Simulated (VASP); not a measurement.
Given:

```
CELL_PARAMETERS angstrom
      0.00000     3.72973     3.72973
      3.72973     0.00000     3.72973
      3.72973     3.72973     0.00000
ATOMIC_POSITIONS crystal
  K  0.25000 0.25000 0.25000
  K  0.75000 0.75000 0.75000
  S  0.00000 0.00000 0.00000
```

Level of theory: PBE GGA, VASP's PBE PAW potentials (set 64) (plane waves; VASP 6.6.1). Numerical set-up: 480 eV cut-off, 6×6×6 Γ-centred mesh, Gaussian smearing of 0.050 eV, potentials K_sv S.

Each row applies one change to this cell, which was relaxed at other settings and keeps the small stress of the first row; at a fixed cut-off the stress holds a Pulay part, so it need not integrate to ΔE exactly. Stress is in GPa, positive when the cell is compressed; gaps are those on the k-mesh, and 0.00 means metallic.

| change | ΔE (meV/atom) | σxx | σyy | σzz | largest shear component, with its sign (GPa) | gap (eV) |
|---|---|---|---|---|---|---|
| none | 0.0 | 0.05 | 0.05 | 0.05 | 0.00 | 2.32 |
| uniaxial strain of -4.0 % along x | 6.9 | 1.50 | 0.55 | 0.55 | 0.00 | 2.40 |
| shear strain γ_yz = +3.0 % with the ions relaxed | 0.8 | 0.06 | 0.06 | 0.06 | -0.25 | 2.30 |
| uniaxial strain of +4.0 % along y | 5.0 | -0.31 | -1.27 | -0.31 | 0.00 | 2.19 |

Failed runs are left out, and for metals the shear rows, which the mesh's noise covers.

The compound is K2S in the antifluorite structure.
